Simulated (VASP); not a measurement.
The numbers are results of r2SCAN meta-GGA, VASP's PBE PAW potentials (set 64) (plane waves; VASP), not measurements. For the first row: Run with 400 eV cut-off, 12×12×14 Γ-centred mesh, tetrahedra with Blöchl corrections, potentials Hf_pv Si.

```json
[
 {"system": "HfSi (relaxed from the WC structure, space group P-6m2)", "energy (eV/atom)": "-27.2691"},
 {"system": "Hf (hcp)", "energy (eV/atom)": "-45.1517"},
 {"system": "Si (diamond)", "energy (eV/atom)": "-8.7749"}
]
```

The HfSi cell is hypothetical: the known compound is orthorhombic (FeB type). The references are the elements' solids at the same level; no temperature or zero-point terms are added.

Q: What is the formation energy per atom of HfSi in this hypothetical structure?

A: The references average (1×(-45.1517) + 1×(-8.7749))/2 = -26.9633 eV, so the formation energy is -27.2691 − (-26.9633) = -0.306 eV/atom.
